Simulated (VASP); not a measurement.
Calculation: PBEsol GGA, VASP's PBE PAW potentials (set 64) (plane waves; VASP).

VASP input:

**INCAR**
```
SYSTEM = MgSe
PREC = Accurate
ENCUT = 520
EDIFF = 1E-7
NELM = 100
ALGO = Normal
LREAL = .FALSE.
LASPH = .TRUE.
ISMEAR = 0
SIGMA = 0.05
GGA = PS
LMAXMIX = 4
LWAVE = .FALSE.
LCHARG = .FALSE.
LORBIT = 11
ICHARG = 11
```

File KPOINTS:
```
k-points along high-symmetry lines
15
Line-mode
Reciprocal
  0.000000   0.000000   0.000000 ! GAMMA
  0.500000  -0.000000   0.500000 ! X

  0.500000  -0.000000   0.500000 ! X
  0.625000   0.250000   0.625000 ! U

  0.375000   0.375000   0.750000 ! K
  0.000000   0.000000   0.000000 ! GAMMA

  0.000000   0.000000   0.000000 ! GAMMA
  0.500000   0.500000   0.500000 ! L

  0.500000   0.500000   0.500000 ! L
  0.500000   0.250000   0.750000 ! W

  0.500000   0.250000   0.750000 ! W
  0.500000  -0.000000   0.500000 ! X
```

**POSCAR**
```
MgSe
1.0
  0.0000000000   2.7241458014   2.7241458014
  2.7241458014   0.0000000000   2.7241458014
  2.7241458014   2.7241458014   0.0000000000
Mg Se
1 1
Cartesian
  0.0000000000   0.0000000000   0.0000000000
  2.7241458014   2.7241458014   2.7241458014
```

POTCAR, in this order: Mg Se (PBE.64 set). Program: vasp_std. Read from the step before: CHGCAR.

Output

**OUTCAR**
```
 ion  position               nearest neighbor table
   1  0.000  0.000  0.000-   2 2.72   2 2.72   2 2.72   2 2.72   2 2.72   2 2.72
   2  0.500  0.500  0.500-   1 2.72   1 2.72   1 2.72   1 2.72   1 2.72   1 2.72
  LATTYP: Found a face centered cubic cell.
 ALAT       =     5.4482916028
 Subroutine PRICEL returns:
 Original cell was already a primitive cell.
 Subroutine GETGRP returns: Found 48 space group operations
The static configuration has the point symmetry O_h .
The dynamic configuration has the point symmetry O_h .
 Subroutine INISYM returns: Found 48 space group operations
   k-points           NKPTS =     90   k-points in BZ     NKDIM =     90   number of bands    NBANDS=      8
   number of dos      NEDOS =    301   number of ions     NIONS =      2
   total plane-waves  NPLWV =  27000
   dimension x,y,z NGX =    30 NGY =   30 NGZ =   30
   dimension x,y,z NGXF=    60 NGYF=   60 NGZF=   60
   ions per type =               1   1
   PREC   = accura    normal or accurate (medium, high low for compatibility)
   ISTART =      0    job   : 0-new  1-cont  2-samecut
   ICHARG =     11    charge: 1-file 2-atom 10-const
   ISPIN  =      1    spin polarized calculation?
   LNONCOLLINEAR =      F non collinear calculations
   LSORBIT =      F    spin-orbit coupling
   INIWAV =      1    electr: 0-lowe 1-rand  2-diag
   ENCUT  =  520.0 eV  38.22 Ry    6.18 a.u.   7.16  7.16  7.16*2*pi/ulx,y,z
...
```

File OSZICAR:
```
       N       E                     dE             d eps       ncg     rms          rms(c)
DAV:   1     0.220288827114E+02    0.22029E+02   -0.36233E+03  1472   0.801E+02
DAV:   2    -0.605372765840E+01   -0.28083E+02   -0.26627E+02  1832   0.955E+01
DAV:   3    -0.699858597973E+01   -0.94486E+00   -0.94486E+00  1784   0.238E+01
DAV:   4    -0.700180684321E+01   -0.32209E-02   -0.32209E-02  2272   0.155E+00
DAV:   5    -0.700181058878E+01   -0.37456E-05   -0.37455E-05  1904   0.385E-02
DAV:   6    -0.700181062077E+01   -0.31989E-07   -0.31979E-07  2296   0.240E-03
   1 F= -.70018106E+01 E0= -.70018106E+01  d E =-.219669E-11
```

### OUTCAR
```
 val. band max:        3.1560129252   @ k =   0.0000   0.0000   0.0000

 cond. band min:       4.9207130525   @ k =   0.5000   0.0000   0.5000



 k-point     1 :       0.0000    0.0000    0.0000
  band No.  band energies     occupation
      1      -9.8237      2.00000
      2       3.1560      2.00000
      3       3.1560      2.00000
      4       3.1560      2.00000
      5       5.6664      0.00000
      6      10.4882      0.00000
      7      10.4882      0.00000
      8      10.4882      0.00000

 k-point     2 :       0.0357    0.0000    0.0357
  band No.  band energies     occupation
      1      -9.8089      2.00000
      2       3.0047      2.00000
      3       3.1229      2.00000
      4       3.1229      2.00000
      5       5.8378      0.00000
      6      10.3707      0.00000
      7      10.5497      0.00000
      8      10.5497      0.00000

 k-point     3 :       0.0714    0.0000    0.0714
  band No.  band energies     occupation
      1      -9.7646      2.00000
      2       2.6390      2.00000
      3       3.0280      2.00000
      4       3.0280      2.00000
      5       6.2600      0.00000
      6      10.0721      0.00000
      7      10.7285      0.00000
      8      10.7285      0.00000

 k-point     4 :       0.1071    0.0000    0.1071
  band No.  band energies     occupation
      1      -9.6920      2.00000
      2       2.1841      2.00000
      3       2.8829      2.00000
      4       2.8829      2.00000
      5       6.7916      0.00000
      6       9.6852      0.00000
      7      11.0086      0.00000
      8      11.0120      0.00000

 k-point     5 :       0.1429    0.0000    0.1429
  band No.  band energies     occupation
      1      -9.5933      2.00000
      2       1.7068      2.00000
      3       2.7031      2.00000
      4       2.7031      2.00000
      5       7.3173      0.00000
      6       9.2734      0.00000
      7      10.3670      0.00000
      8      11.3680      0.00000
...
```

The density is held fixed in this step, so its total energy and stress have no physical meaning.

The compound is MgSe in the rock salt structure. It was relaxed first.
